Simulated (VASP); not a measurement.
Level of theory: PBE GGA, VASP's PBE PAW potentials (set 64) (plane waves; VASP).

Input for VASP

### KPOINTS
```
Automatic mesh
0
Gamma
11 11 11
0 0 0
```

File POSCAR:
```
YP
1
    0.0000000000     2.8407050000     2.8407050000
    2.8407050000     0.0000000000     2.8407050000
    2.8407050000     2.8407050000     0.0000000000
Y P
1 1
Direct
  0.0000000000   0.0000000000   0.0000000000
  0.5000000000   0.5000000000   0.5000000000
```

**INCAR**
```
EDIFF  =  1E-6   # SCF stop (eV)
GGA  =  PE   # PBE
ISMEAR  =  1
LCHARG  =  .FALSE.
LWAVE  =  .FALSE.
ENCUT  =  400   # plane-wave cut-off (eV)
LMAXMIX  =  4   # l cut-off of mixed one-centre charges
SYSTEM  =  YP
SIGMA  =  0.1   # width (eV)
LASPH  =  .TRUE.   # aspherical one-centre terms
ALGO  =  Normal
ISIF  =  2
NELM  =  100   # most electronic steps
LREAL  =  .FALSE.
PREC  =  Accurate
```

POTCAR, in this order: Y_sv P (PBE.64 set). Program: vasp_std.

The run wrote:

### OSZICAR
```
       N       E                     dE             d eps       ncg     rms          rms(c)
DAV:   1     0.406818882993E+02    0.40682E+02   -0.68273E+03  1344   0.102E+03
DAV:   2    -0.137637068761E+02   -0.54446E+02   -0.50942E+02  1652   0.198E+02
DAV:   3    -0.162471038148E+02   -0.24834E+01   -0.24390E+01  1872   0.340E+01
DAV:   4    -0.163623509927E+02   -0.11525E+00   -0.11515E+00  1952   0.700E+00
DAV:   5    -0.163642490568E+02   -0.18981E-02   -0.18978E-02  1856   0.843E-01    0.281E+01
DAV:   6    -0.151796518184E+02    0.11846E+01   -0.28423E+00  1584   0.932E+00    0.213E+01
DAV:   7    -0.151410007133E+02    0.38651E-01   -0.85083E-01  2056   0.541E+00    0.828E+00
DAV:   8    -0.151317356169E+02    0.92651E-02   -0.14688E-01  1552   0.235E+00    0.464E-01
DAV:   9    -0.151294517602E+02    0.22839E-02   -0.18129E-02  1672   0.778E-01    0.231E-01
DAV:  10    -0.151293083407E+02    0.14342E-03   -0.92061E-04  1616   0.275E-01    0.235E-01
DAV:  11    -0.151293339890E+02   -0.25648E-04   -0.13426E-04  2036   0.102E-01    0.615E-02
DAV:  12    -0.151293316106E+02    0.23783E-05   -0.56692E-06  1624   0.212E-02    0.313E-02
DAV:  13    -0.151293303567E+02    0.12539E-05   -0.33678E-06  1600   0.166E-02    0.238E-03
DAV:  14    -0.151293303842E+02   -0.27434E-07   -0.10871E-07   976   0.291E-03
   1 F= -.15129330E+02 E0= -.15129323E+02  d E =-.224318E-04
```

OUTCAR:
```
------------------------ aborting loop because EDIFF is reached ----------------------------------------
  FORCE on cell =-STRESS in cart. coord.  units (eV):
  Direction    XX          YY          ZZ          XY          YZ          ZX
  --------------------------------------------------------------------------------------
  Total       -0.1633433     -0.1633433     -0.1633433      0.0000000      0.0000000      0.0000000
  in kB       -5.7082575     -5.7082575     -5.7082575      0.0000000      0.0000000      0.0000000
  external PRESSURE =      -5.7082575 kB  Pullay stress =       0.0000000 kB
  volume of cell :       45.85
      direct lattice vectors                 reciprocal lattice vectors
     0.000000000  2.840705000  2.840705000    -0.176012645  0.176012645  0.176012645
     2.840705000  0.000000000  2.840705000     0.176012645 -0.176012645  0.176012645
     2.840705000  2.840705000  0.000000000     0.176012645  0.176012645 -0.176012645
 POSITION                                       TOTAL-FORCE (eV/Angst)
 -----------------------------------------------------------------------------------
      0.00000      0.00000      0.00000        -0.000000      0.000000      0.000000
      2.84070      2.84070      2.84070         0.000000     -0.000000     -0.000000
 -----------------------------------------------------------------------------------
    total drift:                                0.000000      0.000000      0.000000
  FREE ENERGIE OF THE ION-ELECTRON SYSTEM (eV)
  ---------------------------------------------------
  free  energy   TOTEN  =       -15.1293303842 eV

  energy  without entropy=      -15.1293079524  energy(sigma->0) =      -15.12932291
```
(Selected blocks of OUTCAR.)

The structure comes from a computed database's YP entry (Fm-3m); how it stands against other phases isn't given here. The cell was not relaxed at this level. The run is one of a series of settings (KPOINTS 11×11×11 Γ-centred mesh against the base run), some of them coarse on purpose.
